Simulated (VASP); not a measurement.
# CdCu2SnS4 (I-4) in VASP: relaxation of cell and atoms with PBEsol

Aim: the relaxation of cell and atoms of CdCu2SnS4 with PBEsol.

Program: VASP 6.6.1. These are calculated values, not measurements. Logs are shortened: lines on timing, memory, paths and dates and some standing lists are left out, and cuts for length are marked.

## Step 1: The cell of the first run

The structure is tetragonal, space group I-4 (No. 82). The conventional cell has a = 5.641 Å, b = 5.641 Å, c = 11.263 Å, α = 90.00°, β = 90.00°, γ = 90.00°. Cu (site symmetry -4) has 4 S at 2.42 Å within 3.2 Å. Within 3.2 Å of Cu (site symmetry -4) lie 4 S at 2.42 Å. Within 3.2 Å of Cd (site symmetry -4) lie 4 S at 2.42 Å. Sn (site symmetry -4) has 4 S at 2.50 Å within 3.3 Å. S (site symmetry 1) has 1 Cd at 2.42 Å and 2 Cu at 2.42 Å and 1 Sn at 2.50 Å within 3.2 Å.

## Step 2: Relaxation of cell and atoms, PBEsol, target pressure 20 GPa, at which the enthalpy is minimised

Contents of INCAR:

```
SYSTEM = CdCu2SnS4
ALGO = Normal
EDIFF = 1E-7
EDIFFG = -0.01
ENCUT = 600
GGA = PS
IBRION = 2
ISIF = 3
ISMEAR = 0
LASPH = .True.
LCHARG = .False.
LREAL = .False.
LWAVE = .False.
NELM = 100
NSW = 60
PREC = Accurate
PSTRESS = 200.0
SIGMA = 0.1167
```

Contents of KPOINTS:

```
k-points
0
Gamma
  5 5 5
  0 0 0
```

Contents of POSCAR:

```
CdCu2SnS4
1.0
    0.0000000000      5.6410880000      0.0000000000
    5.6410880000      0.0000000000      0.0000000000
    2.8205440000      2.8205440000     -5.6313310000
Cu Cd Sn S
2 1 1 4
Direct
    0.0000000000      0.0000000000      0.0000000000
    0.7500000000      0.2500000000      0.5000000000
    0.2500000000      0.7500000000      0.5000000000
    0.5000000000      0.5000000000      0.0000000000
    0.3716100000      0.8844100000      0.7435800000
    0.1155900000      0.1151900000      0.2564200000
    0.8848100000      0.3720100000      0.7435800000
    0.6279900000      0.6283900000      0.2564200000
```

Potentials or basis: VASP PAW PBE potentials, release 64 (Cu, Cd, Sn_d, S).

Command:

```sh
cat potpaw_PBE.64/Cu/POTCAR potpaw_PBE.64/Cd/POTCAR potpaw_PBE.64/Sn_d/POTCAR potpaw_PBE.64/S/POTCAR > POTCAR
mpirun -np 1 vasp_std > vasp.out
```

OUTCAR:

```text
SYSTEM = CdCu2SnS4
   EDIFF = 1E-7
   EDIFFG = -0.01
   ENCUT = 600
   GGA = PS
   IBRION = 2
   ISIF = 3
   ISMEAR = 0
   LASPH = .True.
   LREAL = .False.
   NELM = 100
   NSW = 60
   PREC = Accurate
   PSTRESS = 200.0

 ion  position               nearest neighbor table
   1  0.000  0.000  0.000-   5 2.42   6 2.42   7 2.42   8 2.42
   2  0.750  0.250  0.500-   5 2.42   6 2.42   7 2.42   8 2.42
   3  0.250  0.750  0.500-   7 2.42   8 2.42   5 2.42   6 2.42
   4  0.500  0.500  0.000-   7 2.50   8 2.50   5 2.50   6 2.50
   5  0.372  0.884  0.744-   3 2.42   1 2.42   2 2.42   4 2.50
   6  0.116  0.115  0.256-   3 2.42   1 2.42   2 2.42   4 2.50
   7  0.885  0.372  0.744-   3 2.42   1 2.42   2 2.42   4 2.50
   8  0.628  0.628  0.256-   3 2.42   1 2.42   2 2.42   4 2.50

  LATTYP: Found a body centered tetragonal cell.
 ALAT       =     5.6410880000
 C/A-ratio  =     1.9965407382

  Lattice vectors:

 A1 = (  -2.8205440000,   2.8205440000,   5.6313310000)
 A2 = (   2.8205440000,  -2.8205440000,   5.6313310000)
 A3 = (   2.8205440000,   2.8205440000,  -5.6313310000)

Analysis of symmetry for initial positions (statically):
=====================================================================
 Subroutine PRICEL returns:
 Original cell was already a primitive cell.

 Routine SETGRP: Setting up the symmetry group for a
 body centered tetragonal supercell.

 Subroutine GETGRP returns: Found  4 space group operations
 (whereof  4 operations were pure point group operations)
 out of a pool of 16 trial point group operations.

The static configuration has the point symmetry S_4 .

Analysis of symmetry for dynamics (positions and initial velocities):
=====================================================================
 Subroutine PRICEL returns:
 Original cell was already a primitive cell.

 Routine SETGRP: Setting up the symmetry group for a
 body centered tetragonal supercell.

 Subroutine GETGRP returns: Found  4 space group operations
 (whereof  4 operations were pure point group operations)
 out of a pool of 16 trial point group operations.

The dynamic configuration has the point symmetry S_4 .

 Subroutine INISYM returns: Found  4 space group operations
 (whereof  4 operations are pure point group operations),
 and found     1 'primitive' translations

----------------------------------------------------------------------------------------

                                     Primitive cell

  volume of cell :     179.1995

  direct lattice vectors                    reciprocal lattice vectors
     0.000000000  5.641088000  0.000000000     0.000000000  0.177270768  0.088788956
     5.641088000  0.000000000  0.000000000     0.177270768  0.000000000  0.088788956
     2.820544000  2.820544000 -5.631331000     0.000000000  0.000000000 -0.177577912

  length of vectors
     5.641088000  5.641088000  6.900929339     0.198263471  0.198263471  0.177577912

  position of ions in fractional coordinates (direct lattice)
     0.000000000  0.000000000  0.000000000
     0.750000000  0.250000000  0.500000000
     0.250000000  0.750000000  0.500000000
     0.500000000  0.500000000  0.000000000
     0.371610000  0.884410000  0.743580000
     0.115590000  0.115190000  0.256420000
     0.884810000  0.372010000  0.743580000
     0.627990000  0.628390000  0.256420000

  ion indices of the primitive-cell ions
   primitive index   ion index
                 1           1
                 2           2
                 3           3
                 4           4
                 5           5
                 6           6
                 7           7
                 8           8

----------------------------------------------------------------------------------------

 KPOINTS: k-points

Automatic generation of k-mesh.
 Grid dimensions read from file:
 generate k-points for:    5    5    5

 Generating k-lattice:

  Cartesian coordinates                     Fractional coordinates (reciprocal lattice)
     0.000000000  0.035454154  0.017757791     0.200000000  0.000000000  0.000000000
     0.035454154  0.000000000  0.017757791     0.000000000  0.200000000  0.000000000
     0.000000000  0.000000000 -0.035515582     0.000000000  0.000000000  0.200000000

  Length of vectors
     0.039652694  0.039652694  0.035515582

  Shift w.r.t. Gamma in fractional coordinates (k-lattice)
     0.000000000  0.000000000  0.000000000

 Subroutine IBZKPT returns following result:
 ===========================================

 Found     21 irreducible k-points:

 Following reciprocal coordinates:
            Coordinates               Weight
  0.000000  0.000000  0.000000      1.000000
  0.200000  0.000000  0.000000      8.000000
  0.400000  0.000000 -0.000000      8.000000
  0.200000  0.200000  0.000000      8.000000
  0.400000  0.200000  0.000000      8.000000
 -0.200000 -0.400000  0.000000      8.000000
[... 13 lines left out ...]
  0.000000  0.000000  0.400000      2.000000
 -0.200000  0.000000  0.400000      4.000000
   k-points           NKPTS =     21   k-points in BZ     NKDIM =     21   number of bands    NBANDS=     43
   number of dos      NEDOS =    301   number of ions     NIONS =      8
   total plane-waves  NPLWV = 129024
   dimension x,y,z NGX =    48 NGY =   48 NGZ =   56
   dimension x,y,z NGXF=    96 NGYF=   96 NGZF=  112
   ions per type =               2   1   1   4
   NGX,Y,Z   is equivalent  to a cutoff of  14.15, 14.15, 13.49 a.u.
   NGXF,Y,Z  is equivalent  to a cutoff of  28.29, 28.29, 26.98 a.u.
 SYSTEM =  CdCu2SnS4
   PREC   = accura    normal or accurate (medium, high low for compatibility)
   ISTART =      0    job   : 0-new  1-cont  2-samecut
   ICHARG =      2    charge: 1-file 2-atom 10-const
   ISPIN  =      1    spin polarized calculation?
   LNONCOLLINEAR =      F non collinear calculations
   LSORBIT =      F    spin-orbit coupling
   LASPH  =      T    aspherical Exc in radial PAW
   ENCUT  =  600.0 eV  44.10 Ry    6.64 a.u.  11.27 11.27 13.78*2*pi/ulx,y,z
   NELM   =    100;   NELMIN=  2; NELMDL= -5     # of ELM steps
   EDIFF  = 0.1E-06   stopping-criterion for ELM
   LREAL  =      F    real-space projection
   EDIFFG = -.1E-01   stopping-criterion for IOM
   NSW    =     60    number of steps for IOM
   IBRION =      2    ionic relax: 0-MD 1-quasi-New 2-CG
   NFREE  =      1    steps in history (QN), initial steepest desc. (CG)
   ISIF   =      3    stress and relaxation
   ISYM   =      2    0-nonsym 1-usesym 2-fastsym
   POTIM  = 0.5000    time-step for ionic-motion
   TEBEG  =    0.0;   TEEND  =   0.0 temperature during run
   PSTRESS=  200.0 pullay stress
   NELECT =      72.0000    total number of electrons
   NUPDOWN=      -1.0000    fix difference up-down
   EMIN   =  10.00;   EMAX   =-10.00  energy-range for DOS
   EFERMI =   0.00;   METHOD = LEGACY
   ISMEAR =     0;   SIGMA  =   0.12  broadening in eV -4-tet -1-fermi 0-gaus
   EFERMI_NEDOS =   21; number of points for ismear=-14 and -15
   IALGO  =     38    algorithm
   IMIX   =      4    mixing-type and parameters
     AMIX     =   0.40;   BMIX     =  1.00
     AMIX_MAG =   1.60;   BMIX_MAG =  1.00
  volume/ion in A,a.u.               =      22.40       151.16
  Fermi-wavevector in a.u.,A,eV,Ry     =   1.208018  2.282823 19.855083  1.459307
  Thomas-Fermi vector in A             =   2.343638
   LORBIT       =      0    0 simple, 1 ext, 2 COOP (PROOUT), +10 PAW based schemes
   GGA     = PS    functional components
   LHFCALC =     F    Hartree Fock is set to
   AEXX    =    0.0000 exact exchange contribution
   IVDW    =     0    specifies the selected vdW correction
   LEPSILON=     F    determine dielectric tensor
   LRPA    =     F    only Hartree local field effects (RPA)
 conjugate gradient relaxation of ions
 non-spin polarized calculation
 Gauss-broadening in eV      SIGMA  =   0.12
  energy-cutoff  :      600.00
  volume of cell :      179.20
 maximum number of plane-waves:      5995
 NGX is ok and might be reduce to    48
   NGX = 23   NGY = 23   NGZ = 27

--------------------------------------- Ionic step        1  -------------------------------------------

 number of electron      72.0000000 magnetization

 Free energy of the ion-electron system (eV)
  ---------------------------------------------------
  ext. energy  EPLUGINS =         0.00000000
  ---------------------------------------------------
  free energy    TOTEN  =       -34.30595595 eV

  energy without entropy =      -34.30374933  energy(sigma->0) =      -34.30485264

 E-fermi :   3.8838     XC(G=0):  -9.6251

 val. band max:        3.8541038485   @ k =   0.0000   0.0000   0.0000
 cond. band min:       4.4232974615   @ k =   0.4000   0.4000  -0.0000
 fundamental gap:      0.5691936130
 Fermi energy:         3.8838315230

 k-point     1 :       0.0000    0.0000    0.0000
  band No.  band energies     occupation
      1     -18.1838      2.00000
      2     -18.1823      2.00000
      3     -18.1823      2.00000
      4     -18.1229      2.00000
      5     -18.1188      2.00000
      6     -10.0882      2.00000
[... 996 lines left out ...]
  enthalpy is  TOTEN    =       -11.9364589900 eV   P V=       22.3694969572

--------------------------------------- Ionic step        2  -------------------------------------------

 number of electron      72.0000007 magnetization

 E-fermi :  11.1917     XC(G=0): -12.2133

 val. band max:       10.6708436832   @ k =   0.0000   0.0000   0.0000
 cond. band min:      12.1696688882   @ k =   0.0000   0.0000   0.2000
 fundamental gap:      1.4988252050
 Fermi energy:        11.1916651544

 k-point     1 :       0.0000    0.0000    0.0000
  band No.  band energies     occupation
      1     -12.8081      2.00000
      2     -12.7983      2.00000
      3     -12.7983      2.00000
      4     -12.4324      2.00000
      5     -12.4310      2.00000
      6      -7.7565      2.00000
[... 1034 lines left out ...]
  FREE ENERGIE OF THE ION-ELECTRON SYSTEM (eV)
  ---------------------------------------------------
  free  energy   TOTEN  =       -33.2368124827 eV

  energy  without entropy=      -33.2368111588  energy(sigma->0) =      -33.23681182

  enthalpy is  TOTEN    =       -15.4753018059 eV   P V=       17.7615106768

[... ionic steps 4 to 19 ...]

--------------------------------------- Ionic step       20  -------------------------------------------

 number of electron      72.0000000 magnetization

------------------------ aborting loop because EDIFF is reached ----------------------------------------

  FORCE on cell =-STRESS in cart. coord.  units (eV):
  Direction    XX          YY          ZZ          XY          YZ          ZX
  --------------------------------------------------------------------------------------
  -------------------------------------------------------------------------------------
  Total       17.4023275     17.4023275     17.3848226     -0.0000001     -0.0000000      0.0000000
  in kB      200.4046031    200.4046031    200.2030173     -0.0000016     -0.0000000      0.0000000
  external PRESSURE =       0.3374078 kB  Pullay stress =     200.0000000 kB
[... 73 lines left out ...]
  enthalpy is  TOTEN    =       -16.2168779477 eV   P V=       17.3628271497

--------------------------------------- Ionic step       22  -------------------------------------------

 number of electron      72.0000000 magnetization

 Free energy of the ion-electron system (eV)
  ---------------------------------------------------
  ext. energy  EPLUGINS =         0.00000000
  ---------------------------------------------------
  free energy    TOTEN  =       -33.58598427 eV

  energy without entropy =      -33.58579372  energy(sigma->0) =      -33.58588899

 E-fermi :   7.0677     XC(G=0): -10.8642

 val. band max:        6.8882818434   @ k =   0.0000   0.0000   0.0000
 cond. band min:       7.2228912048   @ k =   0.0000   0.0000   0.0000
 fundamental gap:      0.3346093614
 Fermi energy:         7.0676825832

 k-point     1 :       0.0000    0.0000    0.0000
  band No.  band energies     occupation
      1     -15.6593      2.00000
      2     -15.6506      2.00000
      3     -15.6506      2.00000
      4     -15.5229      2.00000
      5     -15.5179      2.00000
      6      -8.9539      2.00000
[... 990 lines left out ...]
  FREE ENERGIE OF THE ION-ELECTRON SYSTEM (eV)
  ---------------------------------------------------
  free  energy   TOTEN  =       -33.5859842685 eV

  energy  without entropy=      -33.5857937209  energy(sigma->0) =      -33.58588899

  enthalpy is  TOTEN    =       -16.2169045166 eV   P V=       17.3690797518

 reached required accuracy - stopping structural energy minimisation
```

Run time: 39 min. Hardware: 1 thread of AMD EPYC 9R45 (Zen 5), shared host; peak memory 0.47 GiB.

Results:

| Property | Result |
| --- | --- |
| Free energy | -33.5860 eV |
| Relaxed volume | 17.39 Å³/atom |
| Relaxed cell | a = 5.141 Å, b = 5.141 Å, c = 6.398 Å, α = 66.31°, β = 66.31°, γ = 90.00° |
| Space group after relaxing (to 0.1 Å) | I-4 (No. 82) |
| Energy change on relaxing (the run minimises the enthalpy) | +90.0 meV/atom |
| Ionic steps | 22 |
| Pressure after relaxing | 20.0 GPa |
| Largest force after relaxing | 0.006 eV/Å |
| Band gap on the k mesh | 0.33 eV |

Forces in eV/Å, atoms in the order of the input:
```
Cu   0.000  0.000  0.000
Cu   0.000  0.000  0.000
Cd   0.000  0.000  0.000
Sn   0.000  0.000  0.000
S    0.003  0.005 -0.002
S    0.005 -0.003  0.002
S   -0.003 -0.005 -0.002
S   -0.005  0.003  0.002
```

The path:
```
step  energy change (eV)  largest force (eV/Å)  pressure (GPa)  volume (Å³)
   1              0.0000                1.5665           -3.30       179.20
   2             11.3694                4.1240           95.69       107.30
   3              1.0691                2.4412           19.06       142.29
   4              1.2684                2.4937           20.98       140.56
   5              1.3562                2.5157           21.80       139.85
   6              0.9937                0.6093           22.52       137.41
   7              1.0426                0.2961           23.05       136.82
   8              0.2954                0.0689           15.87       142.96
   9              0.6876                0.1337           19.79       139.44
  10              0.7081                0.0361           19.94       139.26
  11              0.7183                0.0147           20.00       139.17
  12              0.7197                0.0083           20.02       139.16
  13              0.7243                0.0231           20.09       139.12
  14              0.7352                0.0732           20.17       139.03
  15              0.7310                0.0713           20.13       139.06
  16              0.7185                0.0648           20.01       139.16
  17              0.6943                0.0522           19.78       139.35
  18              0.7032                0.0567           19.87       139.28
  19              0.7097                0.0436           19.92       139.23
  20              0.7219                0.0196           20.03       139.13
  21              0.7263                0.0115           20.08       139.09
  22              0.7200                0.0055           20.02       139.14
```

Final structure:
```
Cu Cd Sn S
1.0
     0.00000    5.14105    0.00000
     5.14105    0.00000    0.00000
     2.57052    2.57052   -5.26446
Cu Cd Sn S
2 1 1 4
Direct
  0.00000 0.00000 0.00000
  0.75000 0.25000 0.50000
  0.25000 0.75000 0.50000
  0.50000 0.50000 0.00000
  0.37770 0.91082 0.75277
  0.08918 0.13048 0.24723
  0.86952 0.33640 0.75277
  0.66360 0.62230 0.24723
```

Levels at points of the mesh, in eV from the valence-band top:
```csv
k point,band 34,band 35,band 36,band 37,band 38,band 39
"(0.00, 0.00, 0.00)",-0.14,0.00,0.00,0.33,1.57,2.61
```

Caveat: the cell is relaxed towards a set pressure, so the run minimises the enthalpy, not the energy; the volume moved by over 15 % at a fixed basis, so the end points are rough; semilocal functionals underestimate gaps, and a narrow one can read as zero; the PAW data sets were made with another functional, which shifts forces and pressure a little; spin-orbit coupling is left out, which moves the levels of the heavy elements.
